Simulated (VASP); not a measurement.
# HoSi3 (Pm-3m) in VASP: a series of runs, part 2 of 2

VASP 6.6.1. Earlier steps stand in the parts before.

### 3 Single point, PBEsol, collinear spin, ferromagnetic start (16.59 Å³/atom)

This run uses another cell than the first one, of 16.59 Å³/atom.

The input, INCAR:

```
  ALGO = Normal
  EDIFF = 1E-6
  ENCUT = 520
  GGA = PS
  ISIF = 2
  ISMEAR = 0
  ISPIN = 2
  LASPH = True
  LCHARG = True
  LELF = True
  LMAXMIX = 6
  LORBIT = 11
  LREAL = False
  LVHAR = True
  LWAVE = False
  MAGMOM = 3.88 0 0 0
  NBANDS = 28
  NELM = 150
  PREC = Accurate
  SIGMA = 0.05
```

The input, KPOINTS:

```
k-points
0
Gamma
  8 8 8
```

The input, POSCAR:

```
HoSi3
1.0
    4.0483276921      0.0000000000      0.0000000000
    0.0000000000      4.0483276921      0.0000000000
    0.0000000000      0.0000000000      4.0483276921
Ho Si
1 3
Direct
    0.0000000000      0.0000000000      0.0000000000
    0.0000000000      0.5000000000      0.5000000000
    0.5000000000      0.5000000000      0.0000000000
    0.5000000000      0.0000000000      0.5000000000
```

Potentials or basis: VASP PAW PBE potentials, release 64 (Ho, Si).

Started as:

```bash
$ cat potpaw_PBE.64/Ho/POTCAR potpaw_PBE.64/Si/POTCAR > POTCAR
$ mpirun -np 1 vasp_std > vasp.out
```

OUTCAR:

```text
EDIFF = 1E-6
   ENCUT = 520
   GGA = PS
   ISIF = 2
   ISMEAR = 0
   ISPIN = 2
   LASPH = True
   LORBIT = 11
   LREAL = False
   NELM = 150
   PREC = Accurate

 ion  position               nearest neighbor table
   1  0.000  0.000  0.000-   2 2.86   3 2.86   4 2.86   2 2.86   4 2.86   2 2.86   3 2.86   2 2.86
                             3 2.86   4 2.86   4 2.86   3 2.86
   2  0.000  0.500  0.500-   1 2.86   3 2.86   4 2.86   1 2.86   3 2.86   1 2.86   4 2.86   1 2.86
                             3 2.86   4 2.86   3 2.86   4 2.86
   3  0.500  0.500  0.000-   1 2.86   2 2.86   4 2.86   2 2.86   4 2.86   1 2.86   4 2.86   4 2.86
                             1 2.86   2 2.86   2 2.86   1 2.86
   4  0.500  0.000  0.500-   1 2.86   2 2.86   3 2.86   1 2.86   3 2.86   2 2.86   3 2.86   3 2.86
                             1 2.86   2 2.86   1 2.86   2 2.86

  LATTYP: Found a simple cubic cell.
 ALAT       =     4.0483276921

  Lattice vectors:

 A1 = (   4.0483276921,   0.0000000000,   0.0000000000)
 A2 = (   0.0000000000,   4.0483276921,   0.0000000000)
 A3 = (   0.0000000000,   0.0000000000,   4.0483276921)

Analysis of symmetry for initial positions (statically):
=====================================================================
 Subroutine PRICEL returns:
 Original cell was already a primitive cell.

 Routine SETGRP: Setting up the symmetry group for a
 simple cubic supercell.

 Subroutine GETGRP returns: Found 48 space group operations
 (whereof 48 operations were pure point group operations)
 out of a pool of 48 trial point group operations.

The static configuration has the point symmetry O_h .

Analysis of symmetry for dynamics (positions and initial velocities):
=====================================================================
 Subroutine PRICEL returns:
 Original cell was already a primitive cell.

 Routine SETGRP: Setting up the symmetry group for a
 simple cubic supercell.

 Subroutine GETGRP returns: Found 48 space group operations
 (whereof 48 operations were pure point group operations)
 out of a pool of 48 trial point group operations.

The dynamic configuration has the point symmetry O_h .

Analysis of structural, dynamic, and magnetic symmetry:
=====================================================================
 Subroutine PRICEL returns:
 Original cell was already a primitive cell.

 Routine SETGRP: Setting up the symmetry group for a
 simple cubic supercell.

 Subroutine GETGRP returns: Found 48 space group operations
 (whereof 48 operations were pure point group operations)
 out of a pool of 48 trial point group operations.

The overall configuration has the point symmetry O_h .

 Subroutine INISYM returns: Found 48 space group operations
 (whereof 48 operations are pure point group operations),
 and found     1 'primitive' translations

----------------------------------------------------------------------------------------

                                     Primitive cell

  volume of cell :      66.3479

  direct lattice vectors                    reciprocal lattice vectors
     4.048327692  0.000000000  0.000000000     0.247015577  0.000000000  0.000000000
     0.000000000  4.048327692  0.000000000     0.000000000  0.247015577  0.000000000
     0.000000000  0.000000000  4.048327692     0.000000000  0.000000000  0.247015577

  length of vectors
[... 84 lines left out ...]
   ENCUT  =  520.0 eV  38.22 Ry    6.18 a.u.   7.53  7.53  7.53*2*pi/ulx,y,z
   NELM   =    150;   NELMIN=  2; NELMDL= -5     # of ELM steps
   EDIFF  = 0.1E-05   stopping-criterion for ELM
   LREAL  =      F    real-space projection
   EDIFFG = 0.1E-04   stopping-criterion for IOM
   NSW    =      0    number of steps for IOM
   IBRION =     -1    ionic relax: 0-MD 1-quasi-New 2-CG
   NFREE  =      0    steps in history (QN), initial steepest desc. (CG)
   ISIF   =      2    stress and relaxation
   ISYM   =      2    0-nonsym 1-usesym 2-fastsym
   POTIM  = 0.5000    time-step for ionic-motion
   TEBEG  =    0.0;   TEEND  =   0.0 temperature during run
   PSTRESS=    0.0 pullay stress
   NELECT =      33.0000    total number of electrons
   NUPDOWN=      -1.0000    fix difference up-down
   EMIN   =  10.00;   EMAX   =-10.00  energy-range for DOS
   EFERMI =   0.00;   METHOD = LEGACY
   ISMEAR =     0;   SIGMA  =   0.05  broadening in eV -4-tet -1-fermi 0-gaus
   EFERMI_NEDOS =   21; number of points for ismear=-14 and -15
   IALGO  =     38    algorithm
   IMIX   =      4    mixing-type and parameters
     AMIX     =   0.40;   BMIX     =  1.00
     AMIX_MAG =   1.60;   BMIX_MAG =  1.00
  volume/ion in A,a.u.               =      16.59       111.93
  Fermi-wavevector in a.u.,A,eV,Ry     =   1.297091  2.451147 22.891059  1.682445
  Thomas-Fermi vector in A             =   2.428506
   LORBIT       =     11    0 simple, 1 ext, 2 COOP (PROOUT), +10 PAW based schemes
   GGA     = PS    functional components
   LHFCALC =     F    Hartree Fock is set to
   AEXX    =    0.0000 exact exchange contribution
   IVDW    =     0    specifies the selected vdW correction
   LEPSILON=     F    determine dielectric tensor
   LRPA    =     F    only Hartree local field effects (RPA)
 spin polarized calculation
 Gauss-broadening in eV      SIGMA  =   0.05
  energy-cutoff  :      520.00
  volume of cell :       66.35
 maximum number of plane-waves:      1806
   NGX = 15   NGY = 15   NGZ = 15

 number of electron      32.9999992 magnetization       3.4413732

 Free energy of the ion-electron system (eV)
  ---------------------------------------------------
  ext. energy  EPLUGINS =         0.00000000
  ---------------------------------------------------
  free energy    TOTEN  =       -25.41109500 eV

  energy without entropy =      -25.40222559  energy(sigma->0) =      -25.40666029

 E-fermi :   7.7317     XC(G=0): -11.4673

 val. band max:        7.7300923631   @ k =   0.3750   0.0000   0.0000
 cond. band min:       7.7379446664   @ k =   0.5000   0.2500   0.1250
 fundamental gap:      0.0078523034
 Fermi energy:         7.7316839557

 spin component 1

 k-point     1 :       0.0000    0.0000    0.0000
  band No.  band energies     occupation
      1     -40.0691      1.00000
      2     -15.0905      1.00000
      3     -15.0905      1.00000
      4     -15.0905      1.00000
      5      -4.5779      1.00000
      6       2.4124      1.00000
[... 733 lines left out ...]
     27      16.0413      0.00000
     28      16.3262      0.00000

 [... further k-points ...]

 spin component 2

 k-point     1 :       0.0000    0.0000    0.0000
  band No.  band energies     occupation
      1     -38.5206      1.00000
      2     -14.0304      1.00000
      3     -14.0304      1.00000
      4     -14.0304      1.00000
      5      -4.5853      1.00000
      6       2.4005      1.00000
[... 733 lines left out ...]
     27      16.2325      0.00000
     28      16.6167      0.00000

 [... further k-points ...]
[... 5 lines left out ...]
  --------------------------------------------------------------------------------------
  -------------------------------------------------------------------------------------
  Total       -0.7020427     -0.7020427     -0.7020427      0.0000000     -0.0000000     -0.0000000
  in kB      -16.9530228    -16.9530228    -16.9530228      0.0000000     -0.0000000     -0.0000000
  external PRESSURE =     -16.9530228 kB  Pullay stress =       0.0000000 kB

 VOLUME and BASIS-vectors are now :
 -----------------------------------------------------------------------------
  energy-cutoff  :      520.00
  volume of cell :       66.35
      direct lattice vectors                 reciprocal lattice vectors
     4.048327692  0.000000000  0.000000000     0.247015577  0.000000000  0.000000000
     0.000000000  4.048327692  0.000000000     0.000000000  0.247015577  0.000000000
     0.000000000  0.000000000  4.048327692     0.000000000  0.000000000  0.247015577

 POSITION                                       TOTAL-FORCE (eV/Angst)
 -----------------------------------------------------------------------------------
      0.00000      0.00000      0.00000         0.000000      0.000000      0.000000
      0.00000      2.02416      2.02416         0.000000      0.000000      0.000000
      2.02416      2.02416      0.00000         0.000000      0.000000      0.000000
      2.02416      0.00000      2.02416         0.000000      0.000000      0.000000
 -----------------------------------------------------------------------------------
    total drift:                               -0.000000     -0.000000     -0.000000

  FREE ENERGIE OF THE ION-ELECTRON SYSTEM (eV)
  ---------------------------------------------------
  free  energy   TOTEN  =       -25.4110950009 eV

  energy  without entropy=      -25.4022255885  energy(sigma->0) =      -25.40666029

 total charge

# of ion       s       p       d       f       tot
--------------------------------------------------
    1        2.066   5.744   0.685  10.220  18.714
    2        0.817   0.767   0.000   0.000   1.584
    3        0.817   0.767   0.000   0.000   1.584
    4        0.817   0.767   0.000   0.000   1.584
--------------------------------------------------
tot          4.517   8.046   0.685  10.220  23.468

 magnetization (x)

# of ion       s       p       d       f       tot
--------------------------------------------------
    1        0.003  -0.026   0.022   3.520   3.519
    2        0.003  -0.012   0.000   0.000  -0.009
    3        0.003  -0.012   0.000   0.000  -0.009
    4        0.003  -0.012   0.000   0.000  -0.009
--------------------------------------------------
tot          0.014  -0.063   0.022   3.520   3.492
```

OSZICAR:

```text
N       E                     dE             d eps       ncg     rms          rms(c)
DAV:   1     0.169130183913E+03    0.16913E+03   -0.11938E+04  5736   0.529E+03
DAV:   2    -0.970063737008E+00   -0.17010E+03   -0.15234E+03  5940   0.579E+02
DAV:   3    -0.238848192783E+02   -0.22915E+02   -0.21875E+02  5880   0.111E+02
[... 26 lines left out ...]
DAV:  30    -0.254112150384E+02   -0.23355E-03   -0.11578E-03  7524   0.882E-01    0.162E+00
DAV:  31    -0.254112379353E+02   -0.22897E-04   -0.32851E-04  6880   0.140E-01    0.477E-01
DAV:  32    -0.254111355474E+02    0.10239E-03   -0.39770E-05  6268   0.299E-01    0.432E-01
DAV:  33    -0.254110951939E+02    0.40353E-04   -0.45917E-05  5536   0.322E-01    0.295E-01
DAV:  34    -0.254110953133E+02   -0.11931E-06   -0.11007E-05  6856   0.721E-02    0.386E-02
DAV:  35    -0.254110950009E+02    0.31232E-06   -0.93419E-07  3028   0.341E-02
   1 F= -.25411095E+02 E0= -.25406660E+02  d E =-.886941E-02  mag=     3.4409
```

stdout:

```text
POSCAR found type information on POSCAR HoSi
 POSCAR found :  2 types and       4 ions
 scaLAPACK will be used
 -----------------------------------------------------------------------------
|                                                                             |
|                                                                             |
|     You enforced a specific xc type in the INCAR file but a different       |
|     I HOPE YOU KNOW WHAT YOU ARE DOING!                                     |
|                                                                             |
 -----------------------------------------------------------------------------

 LDA part: xc-table for (Slater+PW92), standard interpolation
 POSCAR, INCAR and KPOINTS ok, starting setup
 FFT: planning ... GRIDC
 FFT: planning ... GRID_SOFT
 FFT: planning ... GRID
 WAVECAR not read
 entering main loop
```

Run time: 5.3 min. Hardware: 1 thread of AMD EPYC 7R13 (Zen 3), shared host; peak memory 0.24 GiB.

Results:

```yaml
Free_energy: -25.4111 eV
Pressure: -1.7 GPa
Net_moment: 3.44 μB per cell
Site_moments: Ho +3.52; Si -0.01 μB
Valence_electrons_inside_the_program's_atomic_spheres: Ho 18.71; Si 1.58
```

Caveat: the magnetic or orbital state may not be the lowest; the PAW data sets were made with another functional, which shifts forces and pressure a little; spin-orbit coupling is left out, which moves the levels of the heavy elements; semilocal functionals describe open f shells poorly, which spoils levels, moments and volumes. The state reached can hang on the start; a lower one may exist.
